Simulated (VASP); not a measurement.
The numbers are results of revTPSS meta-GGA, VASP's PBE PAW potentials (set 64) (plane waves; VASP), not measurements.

VASP input:

**POSCAR**
```
MnSb
1
    1.9740097482    -3.4190852533     0.0000000000
    1.9740097482     3.4190852533     0.0000000000
    0.0000000000     0.0000000000     5.4156098654
Mn Sb
2 2
Direct
  0.0000000000   0.0000000000   0.5000000000
  0.0000000000   0.0000000000   0.0000000000
  0.3333330000   0.6666670000   0.2500000000
  0.6666670000   0.3333330000   0.7500000000
```

### INCAR
```
# general
SYSTEM   =  MnSb
PREC     =  Accurate
ENCUT    =  520
LREAL    =  .False.
LASPH    =  .True.

# electronic loop
EDIFF    =  1E-7
NELM     =  100
ALGO     =  Normal
LMAXMIX  =  4
LMIXTAU  =  .True.

# smearing
ISMEAR   =  1
SIGMA    =  0.1

# functional
METAGGA  =  RTPSS

# spin
ISPIN    =  2
MAGMOM   =  2*3.3 2*-0.1

# ions
IBRION   =  2
NSW      =  30
ISIF     =  4
EDIFFG   =  -0.01

# output
LWAVE    =  .False.
LCHARG   =  .False.
LORBIT   =  10
```

### KPOINTS
```
Automatic mesh
0
Gamma
9 9 6
0 0 0
```

POTCAR, in this order: Mn_pv Sb (PBE.64 set). Program: vasp_std.

The resulting files:

OSZICAR:
```
       N       E                     dE             d eps       ncg     rms          rms(c)
DAV:   1     0.451369368096E+03    0.45137E+03   -0.22521E+04  4848   0.185E+03
DAV:   2     0.669805271044E+02   -0.38439E+03   -0.37166E+03  5301   0.528E+02
DAV:   3     0.419320595972E+02   -0.25048E+02   -0.24011E+02  6204   0.155E+02
DAV:   4     0.411539897079E+02   -0.77807E+00   -0.77024E+00  5742   0.275E+01
DAV:   5     0.411253247012E+02   -0.28665E-01   -0.28636E-01  7006   0.535E+00    0.111E+01
DAV:   6     0.672929943986E+01   -0.34396E+02   -0.11683E+02  4803   0.127E+02    0.135E+01
DAV:   7     0.300392636279E+01   -0.37254E+01   -0.46789E+00  5577   0.225E+01    0.164E+01
DAV:   8     0.148231874663E+02    0.11819E+02   -0.17314E+01  5130   0.323E+01    0.652E+00
DAV:   9     0.146281391588E+02   -0.19505E+00   -0.77407E-01  5064   0.746E+00    0.364E+00
DAV:  10     0.146821112722E+02    0.53972E-01   -0.40857E-01  5535   0.603E+00    0.150E+00
DAV:  11     0.147066002206E+02    0.24489E-01   -0.78919E-02  5041   0.298E+00    0.605E-01
DAV:  12     0.147064452069E+02   -0.15501E-03   -0.16064E-02  5425   0.111E+00    0.569E-01
DAV:  13     0.147085275890E+02    0.20824E-02   -0.25002E-03  5154   0.467E-01    0.490E-01
DAV:  14     0.147087146419E+02    0.18705E-03   -0.80198E-04  5238   0.272E-01    0.322E-01
DAV:  15     0.147086835329E+02   -0.31109E-04   -0.51746E-04  5220   0.209E-01    0.224E-01
DAV:  16     0.147086151732E+02   -0.68360E-04   -0.23886E-04  5482   0.117E-01    0.132E-01
DAV:  17     0.147086548105E+02    0.39637E-04   -0.19404E-04  5289   0.153E-01    0.754E-02
DAV:  18     0.147086437483E+02   -0.11062E-04   -0.18662E-05  5323   0.293E-02    0.502E-02
DAV:  19     0.147086251255E+02   -0.18623E-04   -0.37051E-05  5220   0.631E-02    0.116E-02
DAV:  20     0.147086265273E+02    0.14018E-05   -0.42181E-06  5400   0.173E-02    0.501E-03
DAV:  21     0.147086235212E+02   -0.30061E-05   -0.77066E-07  5247   0.929E-03    0.272E-03
DAV:  22     0.147086239200E+02    0.39884E-06   -0.51333E-08  2538   0.247E-03    0.138E-03
DAV:  23     0.147086245281E+02    0.60806E-06   -0.71857E-08  3125   0.273E-03    0.453E-04
DAV:  24     0.147086242847E+02   -0.24335E-06   -0.10589E-08  2411   0.105E-03    0.166E-04
DAV:  25     0.147086242872E+02    0.24847E-08   -0.96254E-10  2412   0.329E-04
   1 F= 0.14708624E+02 E0= 0.14708759E+02  d E =0.147086E+02  mag=     5.9810
       N       E                     dE             d eps       ncg     rms          rms(c)
DAV:   1     0.147068996782E+02   -0.17246E-02   -0.45991E-02  4933   0.171E+00    0.267E-01
DAV:   2     0.147080839814E+02    0.11843E-02   -0.25148E-03  5444   0.471E-01    0.144E-01
DAV:   3     0.147081165980E+02    0.32617E-04   -0.11077E-03  5235   0.375E-01    0.120E-01
DAV:   4     0.147083034446E+02    0.18685E-03   -0.34670E-04  5284   0.188E-01    0.247E-02
DAV:   5     0.147083212348E+02    0.17790E-04   -0.47800E-05  5276   0.610E-02    0.946E-03
DAV:   6     0.147083203018E+02   -0.93306E-06   -0.24415E-06  5163   0.136E-02    0.545E-03
DAV:   7     0.147083231872E+02    0.28854E-05   -0.13224E-06  5083   0.112E-02    0.198E-03
DAV:   8     0.147083223381E+02   -0.84906E-06   -0.15004E-07  3167   0.365E-03    0.702E-04
DAV:   9     0.147083225449E+02    0.20678E-06   -0.35850E-08  2409   0.175E-03    0.454E-04
DAV:  10     0.147083222316E+02   -0.31333E-06   -0.11129E-08  2409   0.992E-04    0.248E-04
DAV:  11     0.147083223343E+02    0.10274E-06   -0.91697E-10  2408   0.316E-04    0.955E-05
DAV:  12     0.147083223182E+02   -0.16051E-07   -0.21877E-10  2406   0.154E-04
   2 F= 0.14708322E+02 E0= 0.14708473E+02  d E =-.301969E-03  mag=     5.9781
       N       E                     dE             d eps       ncg     rms          rms(c)
DAV:   1     0.147064203114E+02   -0.19020E-02   -0.58179E-02  4935   0.192E+00    0.300E-01
DAV:   2     0.147079166697E+02    0.14964E-02   -0.31546E-03  5458   0.527E-01    0.162E-01
DAV:   3     0.147079633486E+02    0.46679E-04   -0.13891E-03  5227   0.420E-01    0.134E-01
DAV:   4     0.147081975137E+02    0.23417E-03   -0.43460E-04  5275   0.212E-01    0.277E-02
DAV:   5     0.147082184444E+02    0.20931E-04   -0.59519E-05  5259   0.681E-02    0.106E-02
DAV:   6     0.147082175859E+02   -0.85850E-06   -0.30995E-06  5149   0.153E-02    0.609E-03
DAV:   7     0.147082208664E+02    0.32805E-05   -0.16447E-06  5141   0.124E-02    0.225E-03
DAV:   8     0.147082199217E+02   -0.94475E-06   -0.18140E-07  3205   0.400E-03    0.789E-04
DAV:   9     0.147082201591E+02    0.23745E-06   -0.45236E-08  2406   0.195E-03    0.514E-04
DAV:  10     0.147082198086E+02   -0.35050E-06   -0.13808E-08  2404   0.110E-03    0.281E-04
DAV:  11     0.147082199256E+02    0.11702E-06   -0.11522E-09  2406   0.351E-04    0.109E-04
DAV:  12     0.147082199030E+02   -0.22591E-07   -0.27405E-10  2406   0.171E-04
   3 F= 0.14708220E+02 E0= 0.14708393E+02  d E =-.404384E-03  mag=     5.9746
```

**OUTCAR**
```
------------------------ aborting loop because EDIFF is reached ----------------------------------------
  FORCE on cell =-STRESS in cart. coord.  units (eV):
  Direction    XX          YY          ZZ          XY          YZ          ZX
  --------------------------------------------------------------------------------------
  Total        2.0674549      2.0674550      2.0569138      0.0000000      0.0000000      0.0000000
  in kB       45.3116661     45.3116683     45.0806414      0.0000000      0.0000000      0.0000000
  external PRESSURE =      45.2346586 kB  Pullay stress =       0.0000000 kB
  volume of cell :       73.10
      direct lattice vectors                 reciprocal lattice vectors
     1.970240768 -3.412557195  0.000000000     0.253776091 -0.146517691  0.000000000
     1.970240768  3.412557195  0.000000000     0.253776091  0.146517691  0.000000000
    -0.000000000 -0.000000000  5.436349298    -0.000000000  0.000000000  0.183946973
 POSITION                                       TOTAL-FORCE (eV/Angst)
 -----------------------------------------------------------------------------------
     -0.00000     -0.00000      2.71817        -0.000000      0.000000      0.000000
     -0.00000     -0.00000      0.00000         0.000000      0.000000      0.000000
      1.97024      1.13752      1.35909        -0.000000      0.000000      0.000000
      1.97024     -1.13752      4.07726        -0.000000     -0.000000     -0.000000
 -----------------------------------------------------------------------------------
    total drift:                               -0.000000     -0.000000      0.000000
  FREE ENERGIE OF THE ION-ELECTRON SYSTEM (eV)
  ---------------------------------------------------
  free  energy   TOTEN  =        14.7082199030 eV

  energy  without entropy=       14.7087379162  energy(sigma->0) =       14.70839257

 total charge

# of ion       s       p       d       tot
------------------------------------------
    1        0.304   6.274   5.181  11.759
    2        0.304   6.274   5.181  11.759
    3        1.104   1.334   0.065   2.503
    4        1.104   1.334   0.065   2.503
--------------------------------------------------
tot          2.817  15.216  10.491  28.525

 magnetization (x)

# of ion       s       p       d       tot
------------------------------------------
    1        0.017   0.031   2.994   3.042
    2        0.017   0.031   2.994   3.042
    3       -0.008  -0.123   0.006  -0.125
    4       -0.008  -0.123   0.006  -0.125
--------------------------------------------------
tot          0.017  -0.184   6.000   5.833

 reached required accuracy - stopping structural energy minimisation
```
(Selected blocks of OUTCAR.)

File CONTCAR:
```
MnSb
   1.00000000000000
     1.9702407678923382   -3.4125571954924800    0.0000000000000000
     1.9702407678923382    3.4125571954924800    0.0000000000000000
    -0.0000000000000000   -0.0000000000000000    5.4363492979805716
  Mn              Sb
     2     2
Direct
     0.0000000000000000    0.0000000000000000    0.5000000000000000
     0.0000000000000000    0.0000000000000000    0.0000000000000000
     0.3333330000000032    0.6666669999999968    0.2500000000000000
     0.6666669999999968    0.3333330000000032    0.7500000000000000
```

The compound is MnSb in the NiAs type structure. This cell is one point of a volume scan, at 0.94 of the reference volume. Symmetry was kept, so distortions that lower it aren't found.
